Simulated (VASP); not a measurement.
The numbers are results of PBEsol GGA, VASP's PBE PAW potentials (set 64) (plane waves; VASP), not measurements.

VASP ran on this input.

File KPOINTS:
```
k-points along high-symmetry lines
15
Line-mode
Reciprocal
  0.000000   0.000000   0.000000 ! GAMMA
  0.500000  -0.500000   0.500000 ! H

  0.500000  -0.500000   0.500000 ! H
  0.000000   0.000000   0.500000 ! N

  0.000000   0.000000   0.500000 ! N
  0.000000   0.000000   0.000000 ! GAMMA

  0.000000   0.000000   0.000000 ! GAMMA
  0.250000   0.250000   0.250000 ! P

  0.250000   0.250000   0.250000 ! P
  0.500000  -0.500000   0.500000 ! H

  0.250000   0.250000   0.250000 ! P
  0.000000   0.000000   0.500000 ! N
```

INCAR:
```
SYSTEM = Rh
PREC = Accurate
ENCUT = 400
EDIFF = 1E-7
NELM = 100
ALGO = Normal
LREAL = .FALSE.
LASPH = .TRUE.
ISMEAR = 0
SIGMA = 0.05
GGA = PS
LMAXMIX = 4
LWAVE = .FALSE.
LCHARG = .FALSE.
LORBIT = 11
ICHARG = 11
```

**POSCAR**
```
Rh
1.0
 -1.5117981523   1.5117981523   1.5117981523
  1.5117981523  -1.5117981523   1.5117981523
  1.5117981523   1.5117981523  -1.5117981523
Rh
1
Direct
  0.0000000000   0.0000000000   0.0000000000
```

POTCAR, in this order: Rh_pv (PBE.64 set). Program: vasp_std. Read from the step before: CHGCAR.

The resulting files:

**OSZICAR**
```
       N       E                     dE             d eps       ncg     rms          rms(c)
DAV:   1     0.967515378612E+02    0.96752E+02   -0.82766E+03  1991   0.120E+03
DAV:   2    -0.679613739223E+01   -0.10355E+03   -0.99506E+02  2097   0.348E+02
DAV:   3    -0.796940988684E+01   -0.11733E+01   -0.11581E+01  2229   0.418E+01
DAV:   4    -0.797719614178E+01   -0.77863E-02   -0.77815E-02  2242   0.342E+00
DAV:   5    -0.797733347291E+01   -0.13733E-03   -0.13732E-03  2271   0.378E-01
DAV:   6    -0.797733668255E+01   -0.32096E-05   -0.32096E-05  2351   0.513E-02
DAV:   7    -0.797733677237E+01   -0.89821E-07   -0.90105E-07  1932   0.708E-03
   1 F= -.79773368E+01 E0= -.79739122E+01  d E =-.684910E-02
```

**OUTCAR**
```
 val. band max:       11.4707521721   @ k =   0.2500   0.2500   0.2500

 cond. band min:      11.5022180782   @ k =   0.0000   0.0000   0.3214



 k-point     1 :       0.0000    0.0000    0.0000
  band No.  band energies     occupation
      1     -34.5014      2.00000
      2     -34.5014      2.00000
      3     -34.5014      2.00000
      4       3.6477      2.00000
      5       8.5200      2.00000
      6       8.5200      2.00000
      7       8.5200      2.00000
      8      11.0356      2.00000
      9      11.0356      2.00000
     10      29.9203      0.00000
     11      29.9203      0.00000

 k-point     2 :       0.0357   -0.0357    0.0357
  band No.  band energies     occupation
      1     -34.5139      2.00000
      2     -34.5077      2.00000
      3     -34.5077      2.00000
      4       3.7569      2.00000
      5       8.5204      2.00000
      6       8.5204      2.00000
      7       8.5624      2.00000
      8      10.9440      2.00000
      9      11.0700      2.00000
     10      29.8871      0.00000
     11      30.0768      0.00000

 k-point     3 :       0.0714   -0.0714    0.0714
  band No.  band energies     occupation
      1     -34.5506      2.00000
      2     -34.5260      2.00000
      3     -34.5260      2.00000
      4       4.0765      2.00000
      5       8.5268      2.00000
      6       8.5268      2.00000
      7       8.6885      2.00000
      8      10.6791      2.00000
      9      11.1701      2.00000
     10      29.8014      0.00000
     11      30.5229      0.00000

 k-point     4 :       0.1071   -0.1071    0.1071
  band No.  band energies     occupation
      1     -34.6076      2.00000
      2     -34.5564      2.00000
      3     -34.5564      2.00000
      4       4.5814      2.00000
      5       8.5539      2.00000
      6       8.5539      2.00000
      7       8.8944      2.00000
      8      10.2670      2.00000
      9      11.3289      1.99997
     10      29.7174      0.00000
...
```

The density is held fixed in this step, so its total energy and stress have no physical meaning. The crystal is a metal in this run, which is without spin polarisation: the "val. band max" and "cond. band min" are only the nearest levels below and above the Fermi level among the sampled k-points, not the edges of a gap. The occupations rest on the k-points of the path alone, not on a full mesh.

The structure was generated: Rh was put into the bcc type (Im-3m), which need not be its known phase. It was relaxed first.
